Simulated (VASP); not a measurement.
# ScGa (F-43m) in VASP: a series of runs

Runs on ScGa. Level: PBE. Tasks: single point.

Program: VASP 6.6.1. These are calculated values, not measurements. Logs are shortened: lines on timing, memory, paths and dates and some standing lists are left out, and cuts for length are marked.

## Step 1: The cell of the first run

The structure is cubic, space group F-43m (No. 216). The conventional cell has a = 5.500 Å, b = 5.500 Å, c = 5.500 Å, α = 90.00°, β = 90.00°, γ = 90.00°. Sc (site symmetry -43m) has 4 Ga at 2.38 Å within 3.1 Å. Ga (site symmetry -43m) has 4 Sc at 2.38 Å within 3.1 Å.

The cell was generated, and may not be a known phase.

## Step 2: Single point, PBE

File INCAR:

```
PREC = Accurate ; ENCUT = 500
EDIFF = 1E-6 ; ISMEAR = 0
SIGMA = 0.1 ; LREAL = F
LASPH = T ; NELM = 120
ALGO = Normal ; ISIF = 2
LWAVE = F ; LCHARG = F
GGA = PE ; NBANDS = 19
GGA_COMPAT = F
```

File KPOINTS:

```
regular mesh
0
Gamma
  6 6 6
```

File POSCAR:

```
ScGa
1.0
    0.0000000000      2.7501843800      2.7501843800
    2.7501843800      0.0000000000      2.7501843800
    2.7501843800      2.7501843800      0.0000000000
Sc Ga
1 1
Direct
    0.0000000000      0.0000000000      0.0000000000
    0.2500000000      0.2500000000      0.2500000000
```

Potentials or basis: VASP PAW PBE potentials, release 64 (Sc_sv, Ga_d).

Run with:

```console
$ cat potpaw_PBE.64/Sc_sv/POTCAR potpaw_PBE.64/Ga_d/POTCAR > POTCAR
$ mpirun -np 1 vasp_std > vasp.out
```

OUTCAR:

```text
PREC = Accurate
   ENCUT = 500
   EDIFF = 1E-6
   ISMEAR = 0
   LREAL = F
   LASPH = T
   NELM = 120
   ISIF = 2
   GGA = PE

 ion  position               nearest neighbor table
   1  0.000  0.000  0.000-   2 2.38   2 2.38   2 2.38   2 2.38
   2  0.250  0.250  0.250-   1 2.38   1 2.38   1 2.38   1 2.38

  LATTYP: Found a face centered cubic cell.
 ALAT       =     5.5003687600

  Lattice vectors:

 A1 = (   0.0000000000,   2.7501843800,   2.7501843800)
 A2 = (   2.7501843800,   0.0000000000,   2.7501843800)
 A3 = (   2.7501843800,   2.7501843800,   0.0000000000)

Analysis of symmetry for initial positions (statically):
=====================================================================
 Subroutine PRICEL returns:
 Original cell was already a primitive cell.

 Routine SETGRP: Setting up the symmetry group for a
 face centered cubic supercell.

 Subroutine GETGRP returns: Found 24 space group operations
 (whereof 24 operations were pure point group operations)
 out of a pool of 48 trial point group operations.

The static configuration has the point symmetry T_d .

Analysis of symmetry for dynamics (positions and initial velocities):
=====================================================================
 Subroutine PRICEL returns:
 Original cell was already a primitive cell.

 Routine SETGRP: Setting up the symmetry group for a
 face centered cubic supercell.

 Subroutine GETGRP returns: Found 24 space group operations
 (whereof 24 operations were pure point group operations)
 out of a pool of 48 trial point group operations.

The dynamic configuration has the point symmetry T_d .

 Subroutine INISYM returns: Found 24 space group operations
 (whereof 24 operations are pure point group operations),
 and found     1 'primitive' translations

----------------------------------------------------------------------------------------

                                     Primitive cell

  volume of cell :      41.6021

  direct lattice vectors                    reciprocal lattice vectors
     0.000000000  2.750184380  2.750184380    -0.181805992  0.181805992  0.181805992
     2.750184380  0.000000000  2.750184380     0.181805992 -0.181805992  0.181805992
     2.750184380  2.750184380  0.000000000     0.181805992  0.181805992 -0.181805992

  length of vectors
     3.889348049  3.889348049  3.889348049     0.314897216  0.314897216  0.314897216

  position of ions in fractional coordinates (direct lattice)
     0.000000000  0.000000000  0.000000000
     0.250000000  0.250000000  0.250000000

  ion indices of the primitive-cell ions
   primitive index   ion index
                 1           1
                 2           2

----------------------------------------------------------------------------------------

 KPOINTS: regular mesh

Automatic generation of k-mesh.
 Grid dimensions read from file:
 generate k-points for:    6    6    6

 Generating k-lattice:

  Cartesian coordinates                     Fractional coordinates (reciprocal lattice)
    -0.030300999  0.030300999  0.030300999     0.166666667  0.000000000  0.000000000
     0.030300999 -0.030300999  0.030300999     0.000000000  0.166666667  0.000000000
     0.030300999  0.030300999 -0.030300999     0.000000000  0.000000000  0.166666667

  Length of vectors
     0.052482869  0.052482869  0.052482869

  Shift w.r.t. Gamma in fractional coordinates (k-lattice)
     0.000000000  0.000000000  0.000000000

 Subroutine IBZKPT returns following result:
 ===========================================

 Found     16 irreducible k-points:

 Following reciprocal coordinates:
            Coordinates               Weight
  0.000000  0.000000  0.000000      1.000000
  0.166667  0.000000  0.000000      8.000000
  0.333333  0.000000  0.000000      8.000000
  0.500000  0.000000  0.000000      4.000000
  0.166667  0.166667  0.000000      6.000000
  0.333333  0.166667  0.000000     24.000000
[... 8 lines left out ...]
 -0.333333  0.333333  0.166667     24.000000
 -0.333333  0.500000  0.166667     12.000000
   k-points           NKPTS =     16   k-points in BZ     NKDIM =     16   number of bands    NBANDS=     19
   number of dos      NEDOS =    301   number of ions     NIONS =      2
   total plane-waves  NPLWV =  21952
   dimension x,y,z NGX =    28 NGY =   28 NGZ =   28
   dimension x,y,z NGXF=    56 NGYF=   56 NGZF=   56
   ions per type =               1   1
   NGX,Y,Z   is equivalent  to a cutoff of  11.97, 11.97, 11.97 a.u.
   NGXF,Y,Z  is equivalent  to a cutoff of  23.94, 23.94, 23.94 a.u.
 SYSTEM =  unknown system
   PREC   = accura    normal or accurate (medium, high low for compatibility)
   ISTART =      0    job   : 0-new  1-cont  2-samecut
   ICHARG =      2    charge: 1-file 2-atom 10-const
   ISPIN  =      1    spin polarized calculation?
   LNONCOLLINEAR =      F non collinear calculations
   LSORBIT =      F    spin-orbit coupling
   LASPH  =      T    aspherical Exc in radial PAW
   ENCUT  =  500.0 eV  36.75 Ry    6.06 a.u.   7.09  7.09  7.09*2*pi/ulx,y,z
   NELM   =    120;   NELMIN=  2; NELMDL= -5     # of ELM steps
   EDIFF  = 0.1E-05   stopping-criterion for ELM
   LREAL  =      F    real-space projection
   EDIFFG = 0.1E-04   stopping-criterion for IOM
   NSW    =      0    number of steps for IOM
   IBRION =     -1    ionic relax: 0-MD 1-quasi-New 2-CG
   NFREE  =      0    steps in history (QN), initial steepest desc. (CG)
   ISIF   =      2    stress and relaxation
   ISYM   =      2    0-nonsym 1-usesym 2-fastsym
   POTIM  = 0.5000    time-step for ionic-motion
   TEBEG  =    0.0;   TEEND  =   0.0 temperature during run
   PSTRESS=    0.0 pullay stress
   NELECT =      24.0000    total number of electrons
   NUPDOWN=      -1.0000    fix difference up-down
   EMIN   =  10.00;   EMAX   =-10.00  energy-range for DOS
   EFERMI =   0.00;   METHOD = LEGACY
   ISMEAR =     0;   SIGMA  =   0.10  broadening in eV -4-tet -1-fermi 0-gaus
   EFERMI_NEDOS =   21; number of points for ismear=-14 and -15
   IALGO  =     38    algorithm
   IMIX   =      4    mixing-type and parameters
     AMIX     =   0.40;   BMIX     =  1.00
     AMIX_MAG =   1.60;   BMIX_MAG =  1.00
  volume/ion in A,a.u.               =      20.80       140.37
  Fermi-wavevector in a.u.,A,eV,Ry     =   1.362825  2.575366 25.269993  1.857292
  Thomas-Fermi vector in A             =   2.489281
   LORBIT       =      0    0 simple, 1 ext, 2 COOP (PROOUT), +10 PAW based schemes
   GGA     = PE    functional components
   LHFCALC =     F    Hartree Fock is set to
   AEXX    =    0.0000 exact exchange contribution
   IVDW    =     0    specifies the selected vdW correction
   LEPSILON=     F    determine dielectric tensor
   LRPA    =     F    only Hartree local field effects (RPA)
 non-spin polarized calculation
 Gauss-broadening in eV      SIGMA  =   0.10
  energy-cutoff  :      500.00
  volume of cell :       41.60
 maximum number of plane-waves:      1067
   NGX = 15   NGY = 15   NGZ = 15

 number of electron      24.0000014 magnetization

 Free energy of the ion-electron system (eV)
  ---------------------------------------------------
  ext. energy  EPLUGINS =         0.00000000
  ---------------------------------------------------
  free energy    TOTEN  =        -6.73320837 eV

  energy without entropy =       -6.71236585  energy(sigma->0) =       -6.72278711

 E-fermi :   4.1945     XC(G=0): -10.3092

 val. band max:        4.1837618844   @ k =   0.5000   0.0000   0.0000
 cond. band min:       4.2532299556   @ k =  -0.1667   0.1667   0.0000
 fundamental gap:      0.0694680712
 Fermi energy:         4.1945495157

 k-point     1 :       0.0000    0.0000    0.0000
  band No.  band energies     occupation
      1     -44.7232      2.00000
      2     -23.4594      2.00000
      3     -23.4594      2.00000
      4     -23.4594      2.00000
      5     -10.7284      2.00000
      6     -10.7284      2.00000
[... 11 lines left out ...]
     18      13.1079      0.00000
     19      13.1079      0.00000

 k-point     2 :       0.1667    0.0000    0.0000
  band No.  band energies     occupation
      1     -44.7211      2.00000
      2     -23.4811      2.00000
      3     -23.4619      2.00000
      4     -23.4619      2.00000
      5     -10.7357      2.00000
      6     -10.7357      2.00000
[... 11 lines left out ...]
     18      12.6501      0.00000
     19      12.6501      0.00000

 k-point     3 :       0.3333    0.0000    0.0000
  band No.  band energies     occupation
      1     -44.7169      2.00000
      2     -23.5241      2.00000
      3     -23.4669      2.00000
      4     -23.4669      2.00000
      5     -10.7523      2.00000
      6     -10.7360      2.00000
[... 11 lines left out ...]
     18      11.3342      0.00000
     19      11.8232      0.00000

 k-point     4 :       0.5000    0.0000    0.0000
  band No.  band energies     occupation
      1     -44.7149      2.00000
      2     -23.5453      2.00000
      3     -23.4694      2.00000
      4     -23.4694      2.00000
      5     -10.7653      2.00000
      6     -10.7288      2.00000
[... 11 lines left out ...]
     18      10.4744      0.00000
     19      11.4339      0.00000

 k-point     5 :       0.1667    0.1667    0.0000
  band No.  band energies     occupation
      1     -44.7204      2.00000
      2     -23.4817      2.00000
      3     -23.4660      2.00000
      4     -23.4660      2.00000
      5     -10.7514      2.00000
      6     -10.7215      2.00000
[... 11 lines left out ...]
     18      11.5657      0.00000
     19      12.8160      0.00000
[... 158 lines left out ...]
      2     -23.5458      2.00000
      3     -23.4858      2.00000
      4     -23.4858      2.00000
      5     -10.7784      2.00000
      6     -10.7330      2.00000
[... 11 lines left out ...]
     18       7.7910      0.00000
     19      13.0636      0.00000

 k-point    14 :       0.5000    0.3333    0.1667
  band No.  band energies     occupation
      1     -44.7142      2.00000
      2     -23.5251      2.00000
      3     -23.4914      2.00000
      4     -23.4758      2.00000
      5     -10.7639      2.00000
      6     -10.7486      2.00000
[... 11 lines left out ...]
     18      10.1592      0.00000
     19      13.6134      0.00000

 k-point    15 :      -0.3333    0.3333    0.1667
  band No.  band energies     occupation
      1     -44.7128      2.00000
      2     -23.5275      2.00000
      3     -23.5024      2.00000
      4     -23.4798      2.00000
      5     -10.7658      2.00000
      6     -10.7507      2.00000
[... 11 lines left out ...]
     18       9.4335      0.00000
     19      13.3595      0.00000

 k-point    16 :      -0.3333    0.5000    0.1667
  band No.  band energies     occupation
      1     -44.7121      2.00000
      2     -23.5321      2.00000
      3     -23.4996      2.00000
      4     -23.4862      2.00000
      5     -10.7702      2.00000
      6     -10.7541      2.00000
[... 11 lines left out ...]
     18       8.9438      0.00000
     19      13.8490      0.00000

------------------------ aborting loop because EDIFF is reached ----------------------------------------

  FORCE on cell =-STRESS in cart. coord.  units (eV):
  Direction    XX          YY          ZZ          XY          YZ          ZX
  --------------------------------------------------------------------------------------
  -------------------------------------------------------------------------------------
  Total        6.8188810      6.8188810      6.8188810     -0.0000000      0.0000000      0.0000000
  in kB      262.6081894    262.6081894    262.6081894     -0.0000000      0.0000000      0.0000000
  external PRESSURE =     262.6081894 kB  Pullay stress =       0.0000000 kB

 VOLUME and BASIS-vectors are now :
 -----------------------------------------------------------------------------
  energy-cutoff  :      500.00
  volume of cell :       41.60
      direct lattice vectors                 reciprocal lattice vectors
     0.000000000  2.750184380  2.750184380    -0.181805992  0.181805992  0.181805992
     2.750184380  0.000000000  2.750184380     0.181805992 -0.181805992  0.181805992
     2.750184380  2.750184380  0.000000000     0.181805992  0.181805992 -0.181805992

 POSITION                                       TOTAL-FORCE (eV/Angst)
 -----------------------------------------------------------------------------------
      0.00000      0.00000      0.00000        -0.000000     -0.000000     -0.000000
      1.37509      1.37509      1.37509         0.000000      0.000000      0.000000
 -----------------------------------------------------------------------------------
    total drift:                               -0.000001     -0.000001     -0.000001

  FREE ENERGIE OF THE ION-ELECTRON SYSTEM (eV)
  ---------------------------------------------------
  free  energy   TOTEN  =        -6.7332083660 eV

  energy  without entropy=       -6.7123658519  energy(sigma->0) =       -6.72278711
```

Wall time 17 s (1 thread of Intel Xeon 8481C, shared host); peak memory 0.16 GiB.

Results:

| Quantity | Value |
| --- | --- |
| Free energy | -6.7332 eV |
| Pressure | 26.3 GPa |
| Band gap on the k mesh | zero (bands 12 and 13 overlap by 0.89 eV) |

Caveat: the cell stands under pressure.

## Step 3: Single point, PBE, collinear spin

This run uses another cell than the first one, of 30.32 Å³/atom.

File INCAR:

```
SYSTEM = ScGa
PREC = Accurate
ENCUT = 500
EDIFF = 1E-6
ISMEAR = 0
SIGMA = 0.1
LREAL = .FALSE.
LASPH = .TRUE.
NELM = 200
ALGO = Normal
ISIF = 2
LWAVE = .FALSE.
LCHARG = .FALSE.
ISPIN = 2
MAGMOM = 1 0
LORBIT = 11
LMAXMIX = 4
GGA = PE
NBANDS = 23
GGA_COMPAT = .FALSE.
```

File KPOINTS:

```
regular mesh
0
G
  6 6 6
  0 0 0
```

File POSCAR:

```
ScGa
1.0
    0.0000000000      3.1181360028      3.1181360028
    3.1181360028      0.0000000000      3.1181360028
    3.1181360028      3.1181360028      0.0000000000
Sc Ga
1 1
Direct
    0.0000000000      0.0000000000      0.0000000000
    0.7500000000      0.7500000000      0.7500000000
```

Potentials or basis: VASP PAW PBE potentials, release 64 (Sc_sv, Ga_d).

Run with:

```console
$ cat potpaw_PBE.64/Sc_sv/POTCAR potpaw_PBE.64/Ga_d/POTCAR > POTCAR
$ mpirun -np 1 vasp_std > vasp.out
```

OUTCAR:

```text
SYSTEM = ScGa
   PREC = Accurate
   ENCUT = 500
   EDIFF = 1E-6
   ISMEAR = 0
   LREAL = .FALSE.
   LASPH = .TRUE.
   NELM = 200
   ISIF = 2
   ISPIN = 2
   LORBIT = 11
   GGA = PE

 ion  position               nearest neighbor table
   1  0.000  0.000  0.000-   2 2.70   2 2.70   2 2.70   2 2.70
   2  0.750  0.750  0.750-   1 2.70   1 2.70   1 2.70   1 2.70

  LATTYP: Found a face centered cubic cell.
 ALAT       =     6.2362720056

  Lattice vectors:

 A1 = (   0.0000000000,   3.1181360028,   3.1181360028)
 A2 = (   3.1181360028,   0.0000000000,   3.1181360028)
 A3 = (   3.1181360028,   3.1181360028,   0.0000000000)

[... 1033 lines left out ...]
 VOLUME and BASIS-vectors are now :
 -----------------------------------------------------------------------------
  energy-cutoff  :      500.00
  volume of cell :       60.63
      direct lattice vectors                 reciprocal lattice vectors
     0.000000000  3.118136003  3.118136003    -0.160352210  0.160352210  0.160352210
     3.118136003  0.000000000  3.118136003     0.160352210 -0.160352210  0.160352210
     3.118136003  3.118136003  0.000000000     0.160352210  0.160352210 -0.160352210

 POSITION                                       TOTAL-FORCE (eV/Angst)
 -----------------------------------------------------------------------------------
      0.00000      0.00000      0.00000        -0.000000     -0.000000     -0.000000
      4.67720      4.67720      4.67720         0.000000      0.000000      0.000000
 -----------------------------------------------------------------------------------
    total drift:                                0.000000      0.000000      0.000000

  FREE ENERGIE OF THE ION-ELECTRON SYSTEM (eV)
  ---------------------------------------------------
  free  energy   TOTEN  =        -7.9235687429 eV

  energy  without entropy=       -7.9057764172  energy(sigma->0) =       -7.91467258

 total charge

# of ion       s       p       d       tot
------------------------------------------
    1        2.246   6.063   1.041   9.350
    2        1.060   0.729   9.905  11.694
--------------------------------------------------
tot          3.306   6.791  10.946  21.044

 magnetization (x)

# of ion       s       p       d       tot
------------------------------------------
    1        0.009   0.018   0.358   0.385
    2       -0.004   0.166   0.002   0.163
--------------------------------------------------
tot          0.004   0.184   0.360   0.548
```

stdout:

```text
POSCAR found type information on POSCAR ScGa
 POSCAR found :  2 types and       2 ions
 scaLAPACK will be used
 LDA part: xc-table for (Slater+PW92), standard interpolation
 POSCAR, INCAR and KPOINTS ok, starting setup
 FFT: planning ... GRIDC
 FFT: planning ... GRID_SOFT
 FFT: planning ... GRID
 WAVECAR not read
 entering main loop
```

It took 29 s on 1 thread of Intel Xeon 8481C, shared host; peak memory 0.21 GiB.

Results:

| Quantity | Value |
| --- | --- |
| Free energy | -7.9236 eV |
| Pressure | 0.4 GPa |
| Net moment | 0.83 μB per cell |
| Site moments | Sc +0.39; Ga +0.16 μB |
| Valence electrons inside the program's atomic spheres | Sc 9.35; Ga 11.69 |

Levels at points of the mesh, in eV from the Fermi level:
Spin up:
| k point | band 11 | band 12 | band 13 | band 14 | band 15 | band 16 |
| --- | --- | --- | --- | --- | --- | --- |
| (0.00, 0.00, 0.00) | -0.39 | -0.39 | -0.39 | 1.55 | 1.55 | 4.46 |
| (0.50, 0.00, 0.00) | -2.15 | -0.14 | -0.14 | 1.73 | 1.73 | 1.78 |
| (0.50, 0.50, 0.00) | -2.11 | 0.39 | 0.45 | 0.45 | 1.91 | 1.95 |
Spin down:
| k point | band 7 | band 8 | band 9 | band 10 | band 11 | band 12 | band 13 | band 14 | band 15 | band 16 |
| --- | --- | --- | --- | --- | --- | --- | --- | --- | --- | --- |
| (0.00, 0.00, 0.00) | -14.45 | -14.43 | -14.43 | -6.84 | 0.03 | 0.03 | 0.03 | 1.79 | 1.79 | 4.59 |
| (0.50, 0.00, 0.00) | -14.45 | -14.43 | -14.43 | -5.53 | -1.88 | 0.24 | 0.24 | 2.02 | 2.02 | 2.17 |
| (0.50, 0.50, 0.00) | -14.45 | -14.44 | -14.43 | -5.06 | -1.82 | 0.67 | 0.85 | 0.85 | 2.14 | 2.23 |

The gap in the log of VASP goes by the Fermi energy; the results here count the filled bands.